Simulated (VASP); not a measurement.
Computed with PBEsol GGA, VASP's PBE PAW potentials (set 64) (plane waves; VASP).

VASP ran on this input.

### INCAR
```
ALGO = Normal
EDIFF = 1E-6
EDIFFG = -0.02
ENCUT = 400
GGA = PS
IBRION = 2
ISIF = 3
ISMEAR = 0
LASPH = .True.
LCHARG = .False.
LMAXMIX = 4
LREAL = .False.
LWAVE = .False.
NELM = 100
NSW = 60
PREC = Accurate
SIGMA = 0.05
SYSTEM = MgSe
```

**POSCAR**
```
MgSe
1
    4.2174349283     0.0000000000     0.0000000000
   -2.1087174641     3.6524055261    -0.0000000000
    0.0000000000    -0.0000000000     6.7965927673
Mg Se
2 2
Direct
  0.6666670000   0.3333330000   0.4982070978
  0.3333330000   0.6666670000   0.9982070978
  0.6666670000   0.3333330000   0.8767929022
  0.3333330000   0.6666670000   0.3767929022
```

**KPOINTS**
```
Regular mesh
0
gamma
  6 6 3
```

POTCAR, in this order: Mg Se (PBE.64 set). Program: vasp_std.

The run wrote:

File OSZICAR:
```
       N       E                     dE             d eps       ncg     rms          rms(c)
DAV:   1     0.569405320866E+02    0.56941E+02   -0.49777E+03   336   0.848E+02
DAV:   2    -0.115735553820E+02   -0.68514E+02   -0.63690E+02   496   0.144E+02
DAV:   3    -0.166863916417E+02   -0.51128E+01   -0.50955E+01   424   0.450E+01
DAV:   4    -0.167445559280E+02   -0.58164E-01   -0.58155E-01   404   0.587E+00
DAV:   5    -0.167452377216E+02   -0.68179E-03   -0.68176E-03   424   0.639E-01    0.415E+00
DAV:   6    -0.161117112124E+02    0.63353E+00   -0.11040E+00   356   0.514E+00    0.256E+00
DAV:   7    -0.160279354233E+02    0.83776E-01   -0.37997E-01   404   0.307E+00    0.126E+00
DAV:   8    -0.160311913003E+02   -0.32559E-02   -0.11758E-02   380   0.772E-01    0.221E-01
DAV:   9    -0.160311588804E+02    0.32420E-04   -0.17179E-04   436   0.987E-02    0.148E-01
DAV:  10    -0.160314595704E+02   -0.30069E-03   -0.79778E-04   368   0.162E-01    0.641E-02
DAV:  11    -0.160314331195E+02    0.26451E-04   -0.72516E-05   412   0.443E-02    0.191E-02
DAV:  12    -0.160314346957E+02   -0.15762E-05   -0.12119E-05   372   0.195E-02    0.653E-03
DAV:  13    -0.160314347215E+02   -0.25729E-07   -0.30040E-07   288   0.361E-03
   1 F= -.16031435E+02 E0= -.16031435E+02  d E =-.160314E+02
```

OUTCAR:
```
------------------------ aborting loop because EDIFF is reached ----------------------------------------
  FORCE on cell =-STRESS in cart. coord.  units (eV):
  Direction    XX          YY          ZZ          XY          YZ          ZX
  --------------------------------------------------------------------------------------
  Total       -0.0362363     -0.0362363     -0.0062288     -0.0000000     -0.0000000     -0.0000000
  in kB       -0.5545445     -0.5545444     -0.0953229     -0.0000000     -0.0000000     -0.0000000
  external PRESSURE =      -0.4014706 kB  Pullay stress =       0.0000000 kB
  volume of cell :      104.69
      direct lattice vectors                 reciprocal lattice vectors
     4.217434928  0.000000000  0.000000000     0.237110949  0.136896080  0.000000000
    -2.108717464  3.652405526  0.000000000     0.000000000  0.273792160  0.000000000
     0.000000000  0.000000000  6.796592767     0.000000000  0.000000000  0.147132546
 POSITION                                       TOTAL-FORCE (eV/Angst)
 -----------------------------------------------------------------------------------
      2.10872      1.21747      3.38611        -0.000000      0.000000     -0.019771
     -0.00000      2.43494      6.78441        -0.000000     -0.000000     -0.019771
      2.10872      1.21747      5.95920         0.000000     -0.000000      0.019771
     -0.00000      2.43494      2.56091        -0.000000      0.000000      0.019771
 -----------------------------------------------------------------------------------
    total drift:                               -0.000750      0.000433      0.000026
  FREE ENERGIE OF THE ION-ELECTRON SYSTEM (eV)
  ---------------------------------------------------
  free  energy   TOTEN  =       -16.0314347215 eV

  energy  without entropy=      -16.0314347214  energy(sigma->0) =      -16.03143472

 reached required accuracy - stopping structural energy minimisation
```
(Selected blocks of OUTCAR.)

The structure comes from a computed database's MgSe entry (P6_3mc); how it stands against other phases isn't given here. It was relaxed first. The start is the result of an earlier pass.
